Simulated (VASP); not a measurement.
# GePd (P-6m2) in VASP: further runs, part 2 of 2

VASP 6.6.1. The steps go on from the part before.

### 3 Single point, PBE

This run uses another cell than the first one, of 17.59 Å³/atom.

Contents of INCAR:

```
PREC = Accurate ; ENCUT = 500
EDIFF = 1E-6 ; ISMEAR = 0
SIGMA = 0.1 ; LREAL = F
LASPH = T ; NELM = 120
ALGO = Normal ; ISIF = 2
LWAVE = F ; LCHARG = F
GGA = PE ; NBANDS = 19
GGA_COMPAT = F
```

Contents of KPOINTS:

```
Automatic mesh
0
Gamma
  18 18 18
```

Contents of POSCAR:

```
GePd
1.0
    3.7374091389      0.0000000000      0.0000000000
   -1.8687045695      3.2366912586      0.0000000000
    0.0000000000      0.0000000000      2.9081756289
Ge Pd
1 1
Direct
    0.3333333333      0.6666666667      0.5000000000
    0.0000000000      0.0000000000      0.0000000000
```

Potentials or basis: VASP PAW PBE potentials, release 64 (Ge_d, Pd).

Launch:

```
$ cat potpaw_PBE.64/Ge_d/POTCAR potpaw_PBE.64/Pd/POTCAR > POTCAR
$ mpirun -np 1 vasp_std > vasp.out
```

OUTCAR:

```text
PREC = Accurate
   ENCUT = 500
   EDIFF = 1E-6
   ISMEAR = 0
   LREAL = F
   LASPH = T
   NELM = 120
   ISIF = 2
   GGA = PE

 ion  position               nearest neighbor table
   1  0.333  0.667  0.500-   2 2.60   2 2.60   2 2.60   2 2.60   2 2.60   2 2.60
   2  0.000  0.000  0.000-   1 2.60   1 2.60   1 2.60   1 2.60   1 2.60   1 2.60

  LATTYP: Found a hexagonal cell.
 ALAT       =     3.7374091389
 C/A-ratio  =     0.7781261084

  Lattice vectors:

 A1 = (   3.7374091389,   0.0000000000,   0.0000000000)
 A2 = (  -1.8687045695,   3.2366912586,   0.0000000000)
 A3 = (   0.0000000000,   0.0000000000,   2.9081756289)

Analysis of symmetry for initial positions (statically):
=====================================================================
 Subroutine PRICEL returns:
 Original cell was already a primitive cell.

 Routine SETGRP: Setting up the symmetry group for a
 hexagonal supercell.

 Subroutine GETGRP returns: Found 12 space group operations
 (whereof 12 operations were pure point group operations)
 out of a pool of 24 trial point group operations.

The static configuration has the point symmetry D_3h.

Analysis of symmetry for dynamics (positions and initial velocities):
=====================================================================
 Subroutine PRICEL returns:
 Original cell was already a primitive cell.

 Routine SETGRP: Setting up the symmetry group for a
 hexagonal supercell.

 Subroutine GETGRP returns: Found 12 space group operations
 (whereof 12 operations were pure point group operations)
 out of a pool of 24 trial point group operations.

The dynamic configuration has the point symmetry D_3h.

 Subroutine INISYM returns: Found 12 space group operations
[... 108 lines left out ...]
   NELECT =      24.0000    total number of electrons
   NUPDOWN=      -1.0000    fix difference up-down
   EMIN   =  10.00;   EMAX   =-10.00  energy-range for DOS
   EFERMI =   0.00;   METHOD = LEGACY
   ISMEAR =     0;   SIGMA  =   0.10  broadening in eV -4-tet -1-fermi 0-gaus
   EFERMI_NEDOS =   21; number of points for ismear=-14 and -15
   IALGO  =     38    algorithm
   IMIX   =      4    mixing-type and parameters
     AMIX     =   0.40;   BMIX     =  1.00
     AMIX_MAG =   1.60;   BMIX_MAG =  1.00
  volume/ion in A,a.u.               =      17.59       118.70
  Fermi-wavevector in a.u.,A,eV,Ry     =   1.441167  2.723411 28.258799  2.076963
  Thomas-Fermi vector in A             =   2.559830
   LORBIT       =      0    0 simple, 1 ext, 2 COOP (PROOUT), +10 PAW based schemes
   GGA     = PE    functional components
   LHFCALC =     F    Hartree Fock is set to
   AEXX    =    0.0000 exact exchange contribution
   IVDW    =     0    specifies the selected vdW correction
   LEPSILON=     F    determine dielectric tensor
   LRPA    =     F    only Hartree local field effects (RPA)
 non-spin polarized calculation
 Gauss-broadening in eV      SIGMA  =   0.10
  energy-cutoff  :      500.00
  volume of cell :       35.18
 maximum number of plane-waves:       912
 NGX is ok and might be reduce to    28
   NGX = 13   NGY = 13   NGZ = 11

 number of electron      24.0000002 magnetization

 Free energy of the ion-electron system (eV)
  ---------------------------------------------------
  ext. energy  EPLUGINS =         0.00000000
  ---------------------------------------------------
  free energy    TOTEN  =       -10.26203632 eV

  energy without entropy =      -10.25797910  energy(sigma->0) =      -10.26000771

 E-fermi :   7.8365     XC(G=0): -11.7145

 val. band max:        7.8351509051   @ k =   0.1667   0.1111   0.0000
 cond. band min:       7.8435932216   @ k =   0.3333   0.2222   0.5000
 fundamental gap:      0.0084423165
 Fermi energy:         7.8365421054

 k-point     1 :       0.0000    0.0000    0.0000
  band No.  band energies     occupation
      1     -17.1339      2.00000
      2     -17.0614      2.00000
      3     -17.0614      2.00000
      4     -17.0528      2.00000
      5     -17.0528      2.00000
      6      -3.7993      2.00000
[... 505 lines left out ...]
      6      -2.1423      2.00000
[... 11 lines left out ...]
     18      22.1405      0.00000
     19      22.8275      0.00000

 [... further k-points ...]

------------------------ aborting loop because EDIFF is reached ----------------------------------------

  FORCE on cell =-STRESS in cart. coord.  units (eV):
  Direction    XX          YY          ZZ          XY          YZ          ZX
  --------------------------------------------------------------------------------------
  -------------------------------------------------------------------------------------
  Total        0.0082924      0.0082924      0.0033634     -0.0000000      0.0000000      0.0000000
  in kB        0.3776586      0.3776586      0.1531798     -0.0000000      0.0000000      0.0000000
  external PRESSURE =       0.3028323 kB  Pullay stress =       0.0000000 kB

 VOLUME and BASIS-vectors are now :
 -----------------------------------------------------------------------------
  energy-cutoff  :      500.00
  volume of cell :       35.18
      direct lattice vectors                 reciprocal lattice vectors
     3.737409139  0.000000000  0.000000000     0.267565033  0.154478744  0.000000000
    -1.868704569  3.236691259  0.000000000     0.000000000  0.308957488  0.000000000
     0.000000000  0.000000000  2.908175629     0.000000000  0.000000000  0.343858187

 POSITION                                       TOTAL-FORCE (eV/Angst)
 -----------------------------------------------------------------------------------
     -0.00000      2.15779      1.45409        -0.000000      0.000000      0.000000
      0.00000      0.00000      0.00000         0.000000     -0.000000      0.000000
 -----------------------------------------------------------------------------------
    total drift:                               -0.000001      0.000001     -0.000000

  FREE ENERGIE OF THE ION-ELECTRON SYSTEM (eV)
  ---------------------------------------------------
  free  energy   TOTEN  =       -10.2620363153 eV

  energy  without entropy=      -10.2579790990  energy(sigma->0) =      -10.26000771
```

stdout:

```text
POSCAR found type information on POSCAR GePd
 POSCAR found :  2 types and       2 ions
 scaLAPACK will be used
 LDA part: xc-table for (Slater+PW92), standard interpolation
 POSCAR, INCAR and KPOINTS ok, starting setup
 FFT: planning ... GRIDC
 FFT: planning ... GRID_SOFT
 FFT: planning ... GRID
 WAVECAR not read
 entering main loop
```

It took 4.4 min on 1 thread of Intel Xeon 8259CL, shared host; peak memory 0.35 GiB.

Results:

* Free energy: -10.2620 eV
* Pressure: 0.0 GPa
* Band gap on the k mesh: zero (bands 12 and 13 overlap by 5.49 eV)

The gap in the log of VASP goes by the Fermi energy; the results here count the filled bands.